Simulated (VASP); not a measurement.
Here is the system:

Space group Fm-3m (No. 225); a = 4.483 Å, b = 4.483 Å, c = 4.483 Å, α = 90.00°, β = 90.00°, γ = 90.00°

```json
[
 {"atom": "Nb", "site": "4a", "symmetry": "m-3m", "x": "0.0000", "y": "0.0000", "z": "0.0000"},
 {"atom": "C", "site": "4b", "symmetry": "m-3m", "x": "0.5000", "y": "0.5000", "z": "0.5000"}
]
```
(The calculation used a cell of 2 atoms; values per cell refer to that cell.)

Method: PBE GGA, VASP's PBE PAW potentials (set 64) (plane waves; VASP 6.6.1). Run with 600 eV cut-off, 14×14×14 Γ-centred mesh, first-order Methfessel-Paxton smearing of 0.10 eV, potentials Nb_sv C.

Each relaxation starts from this cell; other phases were not tried.

**Question.** The cell is relaxed at 5 GPa. What happens?

**Answer.** The volume per atom goes from 11.26 to 11.08 Å³ (-1.6 %), and the cell becomes a = b = c = 4.458 Å, α = β = γ = 90.00°, space group Fm-3m.

**Question.** The cell is relaxed at 15 GPa. What happens?

**Answer.** The volume per atom goes from 11.26 to 10.76 Å³ (-4.4 %), and the cell becomes a = 4.4152 Å, b = 4.4152 Å, c = 4.4152 Å, α = 90.00°, β = 90.00°, γ = 90.00°, space group Fm-3m.

Failed runs are left out, and for metals the shear rows, which the mesh's noise covers.

The compound is NbC in the rock salt structure. The electron count is odd and the run is not spin-polarised, which forces a metal.
